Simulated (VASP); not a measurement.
Mn (relaxed from the bcc structure, space group Im-3m): computed properties

All values below come from PBEsol GGA, VASP's PBE PAW potentials (set 64) (plane waves; VASP).

```yaml
space_group: Im-3m (229)
cell: a = b = c = 2.7435 Å, α = β = γ = 90.00°
volume_per_atom: 10.32 Å³/atom
band gap (over mesh and band path): none (metal, semimetal or under 0.01 eV)
density: 8.84 g/cm³
```

Mn has the cubic space group Im-3m (No. 229), the bcc (W type) structure, Pearson symbol cI2. Lattice parameters: a = b = c = 2.7435 Å, α = β = γ = 90.00°. Mn on 2a sees 8 Mn at 2.376 Å and 6 Mn at 2.743 Å. (Neighbours: up to the widest gap in distance over summed covalent radii, below 1.35, at either atom.)
(The calculation used a cell of 1 atom; values per cell refer to that cell.)

The structure was generated: Mn was put into the bcc type (Im-3m), which need not be its known phase. It was relaxed first, which changed the volume by -10 %. Symmetry was kept, so distortions that lower it aren't found.
